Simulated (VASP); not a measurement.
# CBr₂ClF: anharmonic free energy of a molecule in internal coordinates

CBr₂ClF, molecule in box, 5 atoms in the cell. PBE, thermodynamic integration from a harmonic reference in internal coordinates; PAW potentials F, C, Cl, Br (PBE set).

Temperature (K): 300; Time per coupling point (ps): 150; Force field (from an earlier run): trained on the fly.

## Input

INCAR.step1:
```
PREC = Normal
ENCUT = 400
ISYM = 0
ISMEAR = 0
SIGMA = 0.05
LWAVE = False
LCHARG = False
ML_LMLFF = True
ML_MODE = run
NWRITE = 0
IBRION = 0
ISIF = 2
TEBEG = 300
POTIM = 0.7
RANDOM_SEED = 698424 0 0
MDALGO = 1
ANDERSEN_PROB = 0.014
TILAMBDA = 0.019855
NSW = 214290
ML_OUTBLOCK = 10
```

INCAR.step2, as INCAR.step1 but for:
```
- RANDOM_SEED = 698424 0 0
- TILAMBDA = 0.019855
+ RANDOM_SEED = 909408 0 0
+ TILAMBDA = 0.101667
```

INCAR.step3 to INCAR.step8 change the same tags again: RANDOM_SEED = 658317 0 0, 700653 0 0, 707821 0 0, 900343 0 0, 316405 0 0, 633095 0 0; TILAMBDA = 0.237234, 0.408283, 0.591717, 0.762766, 0.898333, 0.980145.

KPOINTS:
```
k-points
0
Gamma
  1 1 1
```

ICONST:
```
R 1 2 3
R 2 5 3
R 2 3 3
R 2 4 3
A 5 2 1 3
A 5 2 3 3
A 5 2 4 3
A 1 2 3 3
A 1 2 4 3
A 3 2 4 3
```

POSCAR:
```
CBr2ClF
   1.00000000000000
     8.5000000000000000    0.0000000000000000    0.0000000000000000
     0.0000000000000000    9.0000000000000000    0.0000000000000000
     0.0000000000000000    0.0000000000000000    9.0000000000000000
  F               C               Cl              Br
     1     1     1     2
Direct
     0.6200213428151609    0.3138194046989433    0.4744984861383595
     0.4884358788998447    0.3508563223169435    0.3963693346832814
     0.3227928083848747    0.2799376794742116    0.4894502908426318
     0.5073614871274640    0.2642402821433302    0.1974595104608323
     0.4793295550297769    0.5677313500903027    0.3838772116384950
```

Commands (each step's output is kept before the next begins):
```
cat potpaw_PBE.64/F/POTCAR potpaw_PBE.64/C/POTCAR potpaw_PBE.64/Cl/POTCAR potpaw_PBE.64/Br/POTCAR > POTCAR
cp ../ML_FF ML_FF
cp ../HESSEMAT HESSEMAT
cp ../POSCAR.min POSCAR
cp INCAR.step1 INCAR
mpirun -np 4 vasp_gam > vasp.out
cp ../POSCAR.min POSCAR
cp INCAR.step2 INCAR
mpirun -np 4 vasp_gam > vasp.out
cp ../POSCAR.min POSCAR
cp INCAR.step3 INCAR
mpirun -np 4 vasp_gam > vasp.out
cp ../POSCAR.min POSCAR
cp INCAR.step4 INCAR
mpirun -np 4 vasp_gam > vasp.out
cp ../POSCAR.min POSCAR
cp INCAR.step5 INCAR
mpirun -np 4 vasp_gam > vasp.out
cp ../POSCAR.min POSCAR
cp INCAR.step6 INCAR
mpirun -np 4 vasp_gam > vasp.out
cp ../POSCAR.min POSCAR
cp INCAR.step7 INCAR
mpirun -np 4 vasp_gam > vasp.out
cp ../POSCAR.min POSCAR
cp INCAR.step8 INCAR
mpirun -np 4 vasp_gam > vasp.out
```

## Result

- Anharmonic free energy (meV a molecule): 6.1
- Standard error (meV a molecule): 0.78

Integrand over the coupling parameter:

| Lambda | Weight | Integrand (meV/atom) | Standard error |
|---|---|---|---|
| 0.0199 | 0.0506 | 2.50 | 0.50 |
| 0.1017 | 0.1112 | 2.31 | 0.49 |
| 0.2372 | 0.1569 | 1.50 | 0.36 |
| 0.4083 | 0.1813 | 0.72 | 0.40 |
| 0.5917 | 0.1813 | 1.19 | 0.35 |
| 0.7628 | 0.1569 | 0.61 | 0.35 |
| 0.8983 | 0.1112 | 1.00 | 0.60 |
| 0.9801 | 0.0506 | 0.86 | 0.58 |

ICONST:
```
R 1 2 3
R 2 5 3
R 2 3 3
R 2 4 3
A 5 2 1 3
A 5 2 3 3
A 5 2 4 3
A 1 2 3 3
A 1 2 4 3
A 3 2 4 3
```

REPORT:
```
TILAMBDA =  0.98014500
                MDALGO =   1
         ANDERSEN_PROB =  0.01400000
               SCALING =       0
                 CNEXP =     9.000   14.000
           RANDOM_SEED =            633095                0                0

   original number of atomic DOF:         12
   number of independent constraints:      0
   number of active DOF:                  12

  Atomic velocities initialized by STEP_tb

========================================
         MD step No.      10
========================================

  >Thermodynamic Integration
              E(lambda=0)       E(lambda=1)         E(1)-E(0)
   e_ti>   -0.17876915E+02   -0.17879941E+02   -0.30262209E-02

  >Harmonic_coord
   hc> R          1.40504         1.36255
   hc> R          1.96254         1.95664
   hc> R          1.72611         1.75828
   hc> R          2.00902         1.95917
   hc> A          1.88437         1.88196
   hc> A          1.97888         1.93673
   hc> A          1.89936         1.92588
   hc> A          1.94051         1.89931
   hc> A          1.81881         1.88264
   hc> A          1.93426         1.93549

  >Energies
[... 20 lines left out ...]

  >Harmonic_coord
   hc> R          1.33476         1.36255
   hc> R          1.99813         1.95664
   hc> R          1.69348         1.75828
   hc> R          1.99160         1.95917
   hc> A          1.88835         1.88196
   hc> A          1.96554         1.93673
   hc> A          1.90660         1.92588
   hc> A          1.90321         1.89931
   hc> A          1.89806         1.88264
   hc> A          1.90105         1.93549

  >Energies
                    E_tot             E_pot             E_kin               EPS                ES
   e_b>   -0.17581067E+02   -0.17861708E+02    0.28064103E+00    0.00000000E+00    0.00000000E+00

  >Temperature
               T_sim     T_inst
   tmprt>    300.000    542.781

  >Thermostat, num. of collisions:                0

           RANDOM_SEED =            633095           785915                8
```

REPORT.step1:
```
TILAMBDA =  0.01985500
                MDALGO =   1
         ANDERSEN_PROB =  0.01400000
               SCALING =       0
                 CNEXP =     9.000   14.000
           RANDOM_SEED =            698424                0                0

   original number of atomic DOF:         12
   number of independent constraints:      0
   number of active DOF:                  12

  Atomic velocities initialized by STEP_tb

========================================
         MD step No.      10
========================================

  >Thermodynamic Integration
              E(lambda=0)       E(lambda=1)         E(1)-E(0)
   e_ti>   -0.17882875E+02   -0.17884607E+02   -0.17320524E-02

  >Harmonic_coord
   hc> R          1.38620         1.36255
   hc> R          1.93974         1.95664
   hc> R          1.73364         1.75828
   hc> R          2.01547         1.95917
   hc> A          1.89242         1.88196
   hc> A          1.99552         1.93673
   hc> A          1.89763         1.92588
   hc> A          1.94277         1.89931
   hc> A          1.79605         1.88264
   hc> A          1.92831         1.93549

  >Energies
[... 20 lines left out ...]

  >Harmonic_coord
   hc> R          1.31123         1.36255
   hc> R          1.94296         1.95664
   hc> R          1.73813         1.75828
   hc> R          2.00374         1.95917
   hc> A          1.94155         1.88196
   hc> A          1.88471         1.93673
   hc> A          1.90202         1.92588
   hc> A          2.02861         1.89931
   hc> A          1.75705         1.88264
   hc> A          1.94538         1.93549

  >Energies
                    E_tot             E_pot             E_kin               EPS                ES
   e_b>   -0.17622248E+02   -0.17779222E+02    0.15697461E+00    0.00000000E+00    0.00000000E+00

  >Temperature
               T_sim     T_inst
   tmprt>    300.000    303.601

  >Thermostat, num. of collisions:                1

           RANDOM_SEED =            698424           785915                8
```

REPORT.step2:
```
TILAMBDA =  0.10166700
                MDALGO =   1
         ANDERSEN_PROB =  0.01400000
               SCALING =       0
                 CNEXP =     9.000   14.000
           RANDOM_SEED =            909408                0                0

   original number of atomic DOF:         12
   number of independent constraints:      0
   number of active DOF:                  12

  Atomic velocities initialized by STEP_tb

========================================
         MD step No.      10
========================================

  >Thermodynamic Integration
              E(lambda=0)       E(lambda=1)         E(1)-E(0)
   e_ti>   -0.17867029E+02   -0.17854887E+02    0.12142087E-01

  >Harmonic_coord
   hc> R          1.29113         1.36255
   hc> R          1.95177         1.95664
   hc> R          1.78004         1.75828
   hc> R          1.97450         1.95917
   hc> A          1.89952         1.88196
   hc> A          1.92366         1.93673
   hc> A          1.92820         1.92588
   hc> A          1.92638         1.89931
   hc> A          1.87766         1.88264
   hc> A          1.90795         1.93549

  >Energies
[... 20 lines left out ...]

  >Harmonic_coord
   hc> R          1.39159         1.36255
   hc> R          1.97124         1.95664
   hc> R          1.75414         1.75828
   hc> R          1.93755         1.95917
   hc> A          1.90493         1.88196
   hc> A          1.91629         1.93673
   hc> A          1.92028         1.92588
   hc> A          1.89604         1.89931
   hc> A          1.94257         1.88264
   hc> A          1.88344         1.93549

  >Energies
                    E_tot             E_pot             E_kin               EPS                ES
   e_b>   -0.17734344E+02   -0.17892745E+02    0.15840146E+00    0.00000000E+00    0.00000000E+00

  >Temperature
               T_sim     T_inst
   tmprt>    300.000    306.360

  >Thermostat, num. of collisions:                0

           RANDOM_SEED =            909408           785915                8
```

REPORT.step3:
```
TILAMBDA =  0.23723400
                MDALGO =   1
         ANDERSEN_PROB =  0.01400000
               SCALING =       0
                 CNEXP =     9.000   14.000
           RANDOM_SEED =            658317                0                0

   original number of atomic DOF:         12
   number of independent constraints:      0
   number of active DOF:                  12

  Atomic velocities initialized by STEP_tb

========================================
         MD step No.      10
========================================

  >Thermodynamic Integration
              E(lambda=0)       E(lambda=1)         E(1)-E(0)
   e_ti>   -0.17921117E+02   -0.17921285E+02   -0.16841653E-03

  >Harmonic_coord
   hc> R          1.37769         1.36255
   hc> R          1.96908         1.95664
   hc> R          1.78460         1.75828
   hc> R          1.92367         1.95917
   hc> A          1.85401         1.88196
   hc> A          1.90800         1.93673
   hc> A          1.93456         1.92588
   hc> A          1.90836         1.89931
   hc> A          1.89540         1.88264
   hc> A          1.96029         1.93549

  >Energies
[... 20 lines left out ...]

  >Harmonic_coord
   hc> R          1.41285         1.36255
   hc> R          1.94604         1.95664
   hc> R          1.73159         1.75828
   hc> R          1.97810         1.95917
   hc> A          1.90398         1.88196
   hc> A          1.92138         1.93673
   hc> A          1.94858         1.92588
   hc> A          1.90359         1.89931
   hc> A          1.78330         1.88264
   hc> A          1.99641         1.93549

  >Energies
                    E_tot             E_pot             E_kin               EPS                ES
   e_b>   -0.17715101E+02   -0.17880094E+02    0.16499269E+00    0.00000000E+00    0.00000000E+00

  >Temperature
               T_sim     T_inst
   tmprt>    300.000    319.108

  >Thermostat, num. of collisions:                0

           RANDOM_SEED =            658317           785915                8
```

REPORT.step4:
```
TILAMBDA =  0.40828300
                MDALGO =   1
         ANDERSEN_PROB =  0.01400000
               SCALING =       0
                 CNEXP =     9.000   14.000
           RANDOM_SEED =            700653                0                0

   original number of atomic DOF:         12
   number of independent constraints:      0
   number of active DOF:                  12

  Atomic velocities initialized by STEP_tb

========================================
         MD step No.      10
========================================

  >Thermodynamic Integration
              E(lambda=0)       E(lambda=1)         E(1)-E(0)
   e_ti>   -0.17921285E+02   -0.17922155E+02   -0.86967912E-03

  >Harmonic_coord
   hc> R          1.38612         1.36255
   hc> R          1.94353         1.95664
   hc> R          1.78208         1.75828
   hc> R          1.97071         1.95917
   hc> A          1.86968         1.88196
   hc> A          1.96387         1.93673
   hc> A          1.93656         1.92588
   hc> A          1.87912         1.89931
   hc> A          1.86180         1.88264
   hc> A          1.94718         1.93549

  >Energies
[... 20 lines left out ...]

  >Harmonic_coord
   hc> R          1.34531         1.36255
   hc> R          1.97868         1.95664
   hc> R          1.79273         1.75828
   hc> R          2.01172         1.95917
   hc> A          1.99619         1.88196
   hc> A          1.91657         1.93673
   hc> A          1.92425         1.92588
   hc> A          1.95960         1.89931
   hc> A          1.78644         1.88264
   hc> A          1.87313         1.93549

  >Energies
                    E_tot             E_pot             E_kin               EPS                ES
   e_b>   -0.17644574E+02   -0.17809933E+02    0.16535813E+00    0.00000000E+00    0.00000000E+00

  >Temperature
               T_sim     T_inst
   tmprt>    300.000    319.815

  >Thermostat, num. of collisions:                0

           RANDOM_SEED =            700653           785915                8
```

REPORT.step5:
```
TILAMBDA =  0.59171700
                MDALGO =   1
         ANDERSEN_PROB =  0.01400000
               SCALING =       0
                 CNEXP =     9.000   14.000
           RANDOM_SEED =            707821                0                0

   original number of atomic DOF:         12
   number of independent constraints:      0
   number of active DOF:                  12

  Atomic velocities initialized by STEP_tb

========================================
         MD step No.      10
========================================

  >Thermodynamic Integration
              E(lambda=0)       E(lambda=1)         E(1)-E(0)
   e_ti>   -0.17914166E+02   -0.17916285E+02   -0.21189420E-02

  >Harmonic_coord
   hc> R          1.36929         1.36255
   hc> R          1.93368         1.95664
   hc> R          1.80798         1.75828
   hc> R          1.97330         1.95917
   hc> A          1.87499         1.88196
   hc> A          1.95399         1.93673
   hc> A          1.92756         1.92588
   hc> A          1.89705         1.89931
   hc> A          1.89308         1.88264
   hc> A          1.91555         1.93549

  >Energies
[... 20 lines left out ...]

  >Harmonic_coord
   hc> R          1.38852         1.36255
   hc> R          1.98790         1.95664
   hc> R          1.75029         1.75828
   hc> R          1.93570         1.95917
   hc> A          1.95679         1.88196
   hc> A          1.99909         1.93673
   hc> A          1.93143         1.92588
   hc> A          1.80450         1.89931
   hc> A          1.81356         1.88264
   hc> A          1.94629         1.93549

  >Energies
                    E_tot             E_pot             E_kin               EPS                ES
   e_b>   -0.17772850E+02   -0.17839423E+02    0.66572420E-01    0.00000000E+00    0.00000000E+00

  >Temperature
               T_sim     T_inst
   tmprt>    300.000    128.756

  >Thermostat, num. of collisions:                0

           RANDOM_SEED =            707821           785915                8
```

REPORT.step6:
```
TILAMBDA =  0.76276600
                MDALGO =   1
         ANDERSEN_PROB =  0.01400000
               SCALING =       0
                 CNEXP =     9.000   14.000
           RANDOM_SEED =            900343                0                0

   original number of atomic DOF:         12
   number of independent constraints:      0
   number of active DOF:                  12

  Atomic velocities initialized by STEP_tb

========================================
         MD step No.      10
========================================

  >Thermodynamic Integration
              E(lambda=0)       E(lambda=1)         E(1)-E(0)
   e_ti>   -0.17890959E+02   -0.17886886E+02    0.40736289E-02

  >Harmonic_coord
   hc> R          1.38507         1.36255
   hc> R          1.87729         1.95664
   hc> R          1.78884         1.75828
   hc> R          1.97295         1.95917
   hc> A          1.92055         1.88196
   hc> A          1.95672         1.93673
   hc> A          1.96179         1.92588
   hc> A          1.86651         1.89931
   hc> A          1.85467         1.88264
   hc> A          1.89841         1.93549

  >Energies
[... 20 lines left out ...]

  >Harmonic_coord
   hc> R          1.32070         1.36255
   hc> R          1.99704         1.95664
   hc> R          1.71810         1.75828
   hc> R          2.04416         1.95917
   hc> A          1.77322         1.88196
   hc> A          1.95410         1.93673
   hc> A          2.01948         1.92588
   hc> A          2.01768         1.89931
   hc> A          1.81343         1.88264
   hc> A          1.88426         1.93549

  >Energies
                    E_tot             E_pot             E_kin               EPS                ES
   e_b>   -0.17653580E+02   -0.17735704E+02    0.82123807E-01    0.00000000E+00    0.00000000E+00

  >Temperature
               T_sim     T_inst
   tmprt>    300.000    158.834

  >Thermostat, num. of collisions:                0

           RANDOM_SEED =            900343           785916                8
```

REPORT.step7:
```
TILAMBDA =  0.89833300
                MDALGO =   1
         ANDERSEN_PROB =  0.01400000
               SCALING =       0
                 CNEXP =     9.000   14.000
           RANDOM_SEED =            316405                0                0

   original number of atomic DOF:         12
   number of independent constraints:      0
   number of active DOF:                  12

  Atomic velocities initialized by STEP_tb

========================================
         MD step No.      10
========================================

  >Thermodynamic Integration
              E(lambda=0)       E(lambda=1)         E(1)-E(0)
   e_ti>   -0.17931893E+02   -0.17931795E+02    0.98451368E-04

  >Harmonic_coord
   hc> R          1.35527         1.36255
   hc> R          1.96231         1.95664
   hc> R          1.74480         1.75828
   hc> R          1.94989         1.95917
   hc> A          1.89143         1.88196
   hc> A          1.96075         1.93673
   hc> A          1.91215         1.92588
   hc> A          1.89469         1.89931
   hc> A          1.85395         1.88264
   hc> A          1.94687         1.93549

  >Energies
[... 20 lines left out ...]

  >Harmonic_coord
   hc> R          1.34057         1.36255
   hc> R          1.89882         1.95664
   hc> R          1.76622         1.75828
   hc> R          1.92618         1.95917
   hc> A          1.80859         1.88196
   hc> A          2.02218         1.93673
   hc> A          1.97565         1.92588
   hc> A          1.82863         1.89931
   hc> A          1.96162         1.88264
   hc> A          1.86358         1.93549

  >Energies
                    E_tot             E_pot             E_kin               EPS                ES
   e_b>   -0.17666841E+02   -0.17792766E+02    0.12592470E+00    0.00000000E+00    0.00000000E+00

  >Temperature
               T_sim     T_inst
   tmprt>    300.000    243.548

  >Thermostat, num. of collisions:                0

           RANDOM_SEED =            316405           785915                8
```

Limits: ML_FF is the force field of an earlier training run on this subject; POSCAR.min is its relaxed minimum; HESSEMAT holds the Hessian at that minimum; forces come from a force field fitted to DFT on this subject alone; the box is small, so the result also holds how the molecule's energy changes with its orientation towards its periodic images, which isn't anharmonicity.

VASP 6.6.1 took 999 s on 4 cores (Intel Xeon 6975P-C (Granite Rapids)), a shared host.
